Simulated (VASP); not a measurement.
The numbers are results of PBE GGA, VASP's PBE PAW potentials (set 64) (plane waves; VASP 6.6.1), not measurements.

A VASP calculation is set up with these files.

INCAR:
```
LASPH=.TRUE.   ! aspherical one-centre terms
NELM=100   ! most electronic steps
ENCUT=500   ! plane-wave cut-off (eV)
PREC=Accurate
EDIFFG=-0.02   ! ionic stop
IBRION=2   ! conjugate gradients
LMAXMIX=4   ! l cut-off of mixed one-centre charges
LCHARG=.FALSE.
ISIF=3   ! ions, shape and volume
LWAVE=.FALSE.
ISMEAR=0   ! Gaussian
GGA=PE
NSW=40
SYSTEM=InAs
SIGMA=0.05   ! width (eV)
ALGO=Normal   ! blocked Davidson
EDIFF=1E-6   ! SCF stop (eV)
PSTRESS=200
LREAL=.FALSE.
```

**POSCAR**
```
InAs
1.0
  0.0000000000   2.8606799257   2.8606799257
  2.8606799257   0.0000000000   2.8606799257
  2.8606799257   2.8606799257   0.0000000000
In As
1 1
Cartesian
  0.0000000000   2.8606799257   2.8606799257
  1.4303399628   1.4303399628   1.4303399628
```

File KPOINTS:
```
Automatic mesh
0
Gamma
8 8 8
0 0 0
```

POTCAR, in this order: In_d As (PBE.64 set). Program: vasp_std.

Output

File OSZICAR:
```
       N       E                     dE             d eps       ncg     rms          rms(c)
DAV:   1     0.114928504055E+03    0.11493E+03   -0.86725E+03   754   0.157E+03
DAV:   2     0.340658316518E+00   -0.11459E+03   -0.11164E+03   784   0.324E+02
DAV:   3    -0.725352986192E+01   -0.75942E+01   -0.74405E+01   979   0.881E+01
DAV:   4    -0.743332714269E+01   -0.17980E+00   -0.17969E+00   841   0.150E+01
DAV:   5    -0.744130649804E+01   -0.79794E-02   -0.79790E-02  1102   0.289E+00    0.605E+00
DAV:   6    -0.713744646058E+01    0.30386E+00   -0.46129E-01  1084   0.151E+01    0.336E+00
DAV:   7    -0.709436283001E+01    0.43084E-01   -0.21044E-01  1079   0.538E+00    0.779E-01
DAV:   8    -0.709460813142E+01   -0.24530E-03   -0.21890E-02   931   0.230E+00    0.356E-01
DAV:   9    -0.709510272841E+01   -0.49460E-03   -0.14362E-03   964   0.407E-01    0.214E-01
DAV:  10    -0.709526091611E+01   -0.15819E-03   -0.30288E-04  1000   0.381E-01    0.935E-02
DAV:  11    -0.709531264635E+01   -0.51730E-04   -0.13289E-04   845   0.206E-01    0.336E-02
DAV:  12    -0.709531141729E+01    0.12291E-05   -0.12338E-05  1006   0.521E-02    0.775E-03
DAV:  13    -0.709531133814E+01    0.79150E-07   -0.33119E-06   824   0.132E-02
   1 F= -.12506788E+01 E0= -.12506788E+01  d E =-.125068E+01
```

File OUTCAR:
```
------------------------ aborting loop because EDIFF is reached ----------------------------------------
  FORCE on cell =-STRESS in cart. coord.  units (eV):
  Direction    XX          YY          ZZ          XY          YZ          ZX
  --------------------------------------------------------------------------------------
  Total        5.8239056      5.8239056      5.8239056      0.0000000     -0.0000000     -0.0000000
  in kB      199.2907360    199.2907360    199.2907360      0.0000000     -0.0000000     -0.0000000
  external PRESSURE =      -0.7092640 kB  Pullay stress =     200.0000000 kB
  volume of cell :       46.82
      direct lattice vectors                 reciprocal lattice vectors
     0.000000000  2.860679926  2.860679926    -0.174783622  0.174783622  0.174783622
     2.860679926  0.000000000  2.860679926     0.174783622 -0.174783622  0.174783622
     2.860679926  2.860679926  0.000000000     0.174783622  0.174783622 -0.174783622
  FREE ENERGIE OF THE ION-ELECTRON SYSTEM (eV)
  ---------------------------------------------------
  free  energy   TOTEN  =        -7.0953113381 eV

  energy  without entropy=       -7.0953113381  energy(sigma->0) =       -7.09531134
  enthalpy is  TOTEN    =        -1.2506787649 eV   P V=        5.8446325733

 reached required accuracy - stopping structural energy minimisation
```
(Selected blocks of OUTCAR.)

The compound is InAs in the zinc blende structure. It was relaxed first under an external pressure of 20 GPa. Real InAs takes denser structures at this pressure, so the run describes a compressed zinc blende cell and not the stable phase.
